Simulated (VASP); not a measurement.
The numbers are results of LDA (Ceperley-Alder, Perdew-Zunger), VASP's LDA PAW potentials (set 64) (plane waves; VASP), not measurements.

The input files of a VASP run:

INCAR:
```
! general
SYSTEM   =  NbC
PREC     =  Accurate
ENCUT    =  520
LREAL    =  .FALSE.
LASPH    =  .TRUE.
ICHARG   =  11

! electronic loop
EDIFF    =  1E-7
NELM     =  100
ALGO     =  Normal
LMAXMIX  =  4

! smearing
ISMEAR   =  0
SIGMA    =  0.05

! output
LWAVE    =  .FALSE.
LCHARG   =  .FALSE.
LORBIT   =  11
```

### KPOINTS
```
k-points along high-symmetry lines
15
Line-mode
Reciprocal
  0.000000   0.000000   0.000000 ! GAMMA
  0.500000   0.000000   0.500000 ! X

  0.500000   0.000000   0.500000 ! X
  0.625000   0.250000   0.625000 ! U

  0.375000   0.375000   0.750000 ! K
  0.000000   0.000000   0.000000 ! GAMMA

  0.000000   0.000000   0.000000 ! GAMMA
  0.500000   0.500000   0.500000 ! L

  0.500000   0.500000   0.500000 ! L
  0.500000   0.250000   0.750000 ! W

  0.500000   0.250000   0.750000 ! W
  0.500000   0.000000   0.500000 ! X
```

POSCAR:
```
NbC
1
    0.0000000000     2.2136093099     2.2136093099
    2.2136093099     0.0000000000     2.2136093099
    2.2136093099     2.2136093099     0.0000000000
Nb C
1 1
Direct
  0.0000000000   0.0000000000   0.0000000000
  0.5000000000   0.5000000000   0.5000000000
```

POTCAR, in this order: Nb_sv C (LDA.64 set). Program: vasp_std. Read from the step before: CHGCAR.

The resulting files:

**OSZICAR**
```
       N       E                     dE             d eps       ncg     rms          rms(c)
DAV:   1     0.165085192786E+03    0.16509E+03   -0.92859E+03  2176   0.143E+03
DAV:   2    -0.992247866640E+01   -0.17501E+03   -0.16805E+03  2492   0.535E+02
DAV:   3    -0.191849886954E+02   -0.92625E+01   -0.86124E+01  3260   0.101E+02
DAV:   4    -0.197432715919E+02   -0.55828E+00   -0.54184E+00  3240   0.216E+01
DAV:   5    -0.197733435936E+02   -0.30072E-01   -0.29850E-01  3352   0.435E+00
DAV:   6    -0.197752026630E+02   -0.18591E-02   -0.17887E-02  3276   0.707E-01
DAV:   7    -0.197753215703E+02   -0.11891E-03   -0.11364E-03  3272   0.995E-02
DAV:   8    -0.197753253871E+02   -0.38168E-05   -0.38153E-05  2976   0.160E-02
DAV:   9    -0.197753257434E+02   -0.35628E-06   -0.35623E-06  2228   0.348E-03
DAV:  10    -0.197753257717E+02   -0.28340E-07   -0.28045E-07  1988   0.128E-03
   1 F= -.19775326E+02 E0= -.19774824E+02  d E =-.100432E-02
```

OUTCAR:
```
 val. band max:       12.1871997996   @ k =   0.6071   0.2143   0.6071

 cond. band min:      12.2640611377   @ k =   0.0357   0.0357   0.0357



 k-point     1 :       0.0000    0.0000    0.0000
  band No.  band energies     occupation
      1     -42.5216      2.00000
      2     -18.3731      2.00000
      3     -18.3731      2.00000
      4     -18.3731      2.00000
      5      -0.5850      2.00000
      6      11.4660      2.00000
      7      11.4660      2.00000
      8      11.4660      2.00000
      9      12.6155      0.00000
     10      12.6155      0.00000
     11      12.6157      0.00000
     12      13.2241      0.00000

 k-point     2 :       0.0357    0.0000    0.0357
  band No.  band energies     occupation
      1     -42.5196      2.00000
      2     -18.3851      2.00000
      3     -18.3773      2.00000
      4     -18.3773      2.00000
      5      -0.5394      2.00000
      6      11.3575      2.00000
      7      11.3575      2.00000
      8      11.4105      2.00000
      9      11.8015      2.00000
     10      12.7860      0.00000
     11      12.7860      0.00000
     12      13.2422      0.00000

 k-point     3 :       0.0714    0.0000    0.0714
  band No.  band energies     occupation
      1     -42.5135      2.00000
      2     -18.4200      2.00000
      3     -18.3894      2.00000
      4     -18.3894      2.00000
      5      -0.4057      2.00000
      6      10.7878      2.00000
      7      11.1451      2.00000
      8      11.1451      2.00000
      9      11.2518      2.00000
     10      13.1812      0.00000
     11      13.1812      0.00000
     12      13.2962      0.00000

 k-point     4 :       0.1071    0.0000    0.1071
  band No.  band energies     occupation
      1     -42.5036      2.00000
      2     -18.4755      2.00000
      3     -18.4088      2.00000
      4     -18.4088      2.00000
      5      -0.1948      2.00000
      6       9.8345      2.00000
      7      10.9430      2.00000
...
```

The density is held fixed in this step, so its total energy and stress have no physical meaning.

The compound is NbC in the rock salt structure. It was relaxed first. The electron count is odd and the run is not spin-polarised, which forces a metal.
